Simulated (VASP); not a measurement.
# SnP3 in VASP: a series of runs, part 2 of 2

VASP 6.6.1. The steps go on from the part before.

**3. Single point, PBE**

File INCAR:

```
  ALGO = Normal
  EDIFF = 1E-6
  ENCUT = 400
  GGA = PE
  GGA_COMPAT = F
  ISIF = 2
  ISMEAR = -1
  LASPH = T
  LCHARG = T
  LELF = T
  LREAL = F
  LVHAR = T
  LWAVE = F
  NBANDS = 39
  NELM = 120
  PREC = Accurate
  SIGMA = 0.05
```

File KPOINTS:

```
k-points
0
Gamma
  3 3 3
```

File POSCAR:

```
SnP3
1.0
    4.5292420000      3.5883370000      0.0000000000
    4.5292420000     -3.5883370000      0.0000000000
    2.2297420000      0.0000000000     -5.1403130000
P Sn
6 2
Direct
    0.0126879120      0.0068885682      0.6963749095
    0.9899373323      0.9910737919      0.3049290967
    0.4010491362      0.8785739618      0.6788082749
    0.1167794406      0.6083887850      0.3106635724
    0.5999492408      0.1141272569      0.3219788367
    0.8819748960      0.3955281102      0.6903532917
    0.3377772740      0.3393289677      0.8532525159
    0.6616021549      0.6620851084      0.1459366385
```

Potentials or basis: VASP PAW PBE potentials, release 64 (P, Sn_d).

On the command line:

```sh
> cat potpaw_PBE.64/P/POTCAR potpaw_PBE.64/Sn_d/POTCAR > POTCAR
> mpirun -np 1 vasp_std > vasp.out
```

OUTCAR:

```text
EDIFF = 1E-6
   ENCUT = 400
   GGA = PE
   ISIF = 2
   ISMEAR = -1
   LASPH = T
   LREAL = F
   NELM = 120
   PREC = Accurate

 ion  position               nearest neighbor table
   1  0.013  0.007  0.696-   3 2.18   6 2.19   2 2.27   8 3.16
   2  0.990  0.991  0.305-   4 2.16   5 2.18   1 2.27   7 3.16
   3  0.401  0.879  0.679-   1 2.18   5 2.18   7 3.02   7 3.03   8 3.20
[... 793 lines left out ...]
  -------------------------------------------------------------------------------------
  Total       -0.9587748      1.5324175      1.0944383      0.0996899     -0.3956316     -0.3438891
  in kB       -9.1936698     14.6943161     10.4945440      0.9559243     -3.7937021     -3.2975442
  external PRESSURE =       5.3317301 kB  Pullay stress =       0.0000000 kB

 VOLUME and BASIS-vectors are now :
 -----------------------------------------------------------------------------
  energy-cutoff  :      400.00
  volume of cell :      167.09
      direct lattice vectors                 reciprocal lattice vectors
     4.529242000  3.588337000  0.000000000     0.110393748  0.139340313  0.047886107
     4.529242000 -3.588337000  0.000000000     0.110393748 -0.139340313  0.047886107
     2.229742000  0.000000000 -5.140313000     0.000000000  0.000000000 -0.194540683

 POSITION                                       TOTAL-FORCE (eV/Angst)
 -----------------------------------------------------------------------------------
      1.64140      0.02081     -3.57959        -0.488830     -0.146831      0.202236
      9.65239     -0.00408     -1.56743         0.587301     -0.184675     -0.209283
      7.30929     -1.71352     -3.48929         0.109552      0.139758     -0.610338
      3.97716     -1.76406     -1.59691        -0.589021      0.260178     -0.176521
      3.95215      1.74329     -1.65507        -0.060601     -0.139550      0.579531
      7.32543      1.74554     -3.54863         0.430461      0.082295      0.189779
      4.96931     -0.00557     -4.38598        -0.184489      0.029801     -0.112864
      6.32070     -0.00173     -0.75016         0.195628     -0.040976      0.137459
 -----------------------------------------------------------------------------------
    total drift:                                0.000188      0.000089     -0.000089

  FREE ENERGIE OF THE ION-ELECTRON SYSTEM (eV)
  ---------------------------------------------------
  free  energy   TOTEN  =       -39.1619089899 eV

  energy  without entropy=      -39.1556686401  energy(sigma->0) =      -39.15878881
```

It took 78 s on 1 thread of Intel Xeon 8481C, shared host; peak memory 0.26 GiB.

What came out:

- Free energy: -39.1619 eV
- Pressure: 0.5 GPa
- Largest force: 0.668 eV/Å
- Band gap on the k mesh: 0.23 eV (least direct gap 0.45 eV)

Forces in eV/Å, atoms in the order of the input:
```
P   -0.489 -0.147  0.202
P    0.587 -0.185 -0.209
P    0.110  0.140 -0.610
P   -0.589  0.260 -0.177
P   -0.061 -0.140  0.580
P    0.430  0.082  0.190
Sn  -0.184  0.030 -0.113
Sn   0.196 -0.041  0.137
```

Caveat: spin-orbit coupling is left out, which moves the levels of the heavy elements. A k mesh can miss the band edges.

**4. Single point, PBE**

File INCAR:

```
  PREC = Accurate
  ENCUT = 400
  EDIFF = 1E-6
  ISMEAR = -1
  SIGMA = 0.05
  LREAL = False
  LASPH = True
  NELM = 120
  ALGO = Normal
  ISIF = 2
  LWAVE = False
  LCHARG = False
  GGA = PE
  NBANDS = 39
  GGA_COMPAT = False
```

File KPOINTS:

```
regular mesh
0
Gamma
  3 3 3
```

File POSCAR:

```
SnP3
1.0
    4.5292420000      3.5883370000      0.0000000000
    4.5292420000     -3.5883370000      0.0000000000
    2.2297420000      0.0000000000     -5.1403130000
P Sn
6 2
Direct
    0.0120444485      0.0090837455      0.6934184747
    0.9893713724      0.9896862815      0.3072050282
    0.3984712287      0.8819687374      0.6782392434
    0.1161304989      0.6065356643      0.3160365915
    0.6019838209      0.1145078675      0.3221183224
    0.8831470517      0.3956217719      0.6844610435
    0.3380407884      0.3387954555      0.8527035221
    0.6616596645      0.6618817730      0.1469105091
```

Potentials or basis: VASP PAW PBE potentials, release 64 (P, Sn_d).

On the command line:

```sh
> cat potpaw_PBE.64/P/POTCAR potpaw_PBE.64/Sn_d/POTCAR > POTCAR
> mpirun -np 1 vasp_std > vasp.out
```

OUTCAR:

```text
PREC = Accurate
   ENCUT = 400
   EDIFF = 1E-6
   ISMEAR = -1
   LREAL = False
   LASPH = True
   NELM = 120
   ISIF = 2
   GGA = PE

 ion  position               nearest neighbor table
   1  0.012  0.009  0.693-   3 2.17   6 2.18   2 2.25   8 3.17
   2  0.989  0.990  0.307-   4 2.16   5 2.17   1 2.25   7 3.17
   3  0.398  0.882  0.678-   1 2.17   5 2.18   7 3.00   7 3.05   8 3.22
   4  0.116  0.607  0.316-   2 2.16   6 2.24   8 2.98   8 3.06   7 3.21
   5  0.602  0.115  0.322-   2 2.17   3 2.18   8 2.98   8 3.07   7 3.22
   6  0.883  0.396  0.684-   1 2.18   4 2.24   7 2.98   7 3.06   8 3.20
   7  0.338  0.339  0.853-   6 2.98   3 3.00   3 3.05   6 3.06   2 3.17   4 3.21   5 3.22
[... 791 lines left out ...]
  in kB       -5.6308799     19.2873658     18.6195424      0.3597366     -1.9781375     -2.5072927
  external PRESSURE =      10.7586761 kB  Pullay stress =       0.0000000 kB

 VOLUME and BASIS-vectors are now :
 -----------------------------------------------------------------------------
  energy-cutoff  :      400.00
  volume of cell :      167.09
      direct lattice vectors                 reciprocal lattice vectors
     4.529242000  3.588337000  0.000000000     0.110393748  0.139340313  0.047886107
     4.529242000 -3.588337000  0.000000000     0.110393748 -0.139340313  0.047886107
     2.229742000  0.000000000 -5.140313000     0.000000000  0.000000000 -0.194540683

 POSITION                                       TOTAL-FORCE (eV/Angst)
 -----------------------------------------------------------------------------------
      1.64184      0.01062     -3.56439        -0.517096     -0.084933      0.055186
      9.64862     -0.00113     -1.57913         0.580202     -0.117898     -0.057944
      7.31172     -1.73495     -3.48636         0.165234      0.247938     -0.647309
      3.97781     -1.75974     -1.62453        -0.470506      0.310712      0.171224
      3.96341      1.74923     -1.65579        -0.135662     -0.239072      0.632183
      7.31803      1.74940     -3.51834         0.372950     -0.112072     -0.165684
      4.96686     -0.00271     -4.38316        -0.175723      0.014837     -0.146522
      6.32221     -0.00080     -0.75517         0.180601     -0.019512      0.158867
 -----------------------------------------------------------------------------------
    total drift:                                0.000079      0.000063     -0.000027

  FREE ENERGIE OF THE ION-ELECTRON SYSTEM (eV)
  ---------------------------------------------------
  free  energy   TOTEN  =       -39.1536650383 eV

  energy  without entropy=      -39.1477890792  energy(sigma->0) =      -39.15072706
```

stdout:

```text
POSCAR found type information on POSCAR P Sn
 POSCAR found :  2 types and       8 ions
 scaLAPACK will be used
 LDA part: xc-table for (Slater+PW92), standard interpolation
 POSCAR, INCAR and KPOINTS ok, starting setup
 FFT: planning ... GRIDC
 FFT: planning ... GRID_SOFT
 FFT: planning ... GRID
 WAVECAR not read
 entering main loop
```

It took 96 s on 1 thread of Intel Xeon 8481C, shared host; peak memory 0.26 GiB.

Results:

- Free energy: -39.1537 eV
- Pressure: 1.1 GPa
- Largest force: 0.713 eV/Å
- Band gap on the k mesh: 0.26 eV (least direct gap 0.43 eV)

Forces in eV/Å, atoms in the order of the input:
```
P   -0.517 -0.085  0.055
P    0.580 -0.118 -0.058
P    0.165  0.248 -0.647
P   -0.471  0.311  0.171
P   -0.136 -0.239  0.632
P    0.373 -0.112 -0.166
Sn  -0.176  0.015 -0.147
Sn   0.181 -0.020  0.159
```

Stress tensor (GPa, compression positive):
```
-0.56  0.04 -0.25
 0.04  1.93 -0.20
-0.25 -0.20  1.86
```

Levels at points of the mesh, in eV from the valence-band top:
| k point | band 27 | band 28 | band 29 | band 30 | band 31 | band 32 |
| --- | --- | --- | --- | --- | --- | --- |
| (0.00, 0.00, 0.00) | -2.06 | -0.68 | -0.46 | 0.98 | 1.14 | 1.67 |

Caveat: spin-orbit coupling is left out, which moves the levels of the heavy elements. A k mesh can miss the band edges.

**5. Summary**

| task | cell | cutoff (eV) | gap on the mesh (eV) | pressure (GPa) | largest force (eV/Å) |
| --- | --- | --- | --- | --- | --- |
| molecular dynamics | as given, atomic positions A | 350 | - | - | - |
| single point | as given, atomic positions B | 400 | 0.23 | 0.5 | 0.67 |
| single point | as given, atomic positions C | 400 | 0.26 | 1.1 | 0.71 |

Alike in all rows: level PBE; potentials or basis VASP PAW PBE potentials, release 64 (P, Sn_d); no spin polarisation; k mesh 3 × 3 × 3; smearing fermi-dirac 0.05 eV.

Caveats: some runs use coarse meshes; spin-orbit coupling is left out, which moves the levels of the heavy elements.

Total energies depend on the potentials used, so only differences within one code and one set of settings carry meaning.
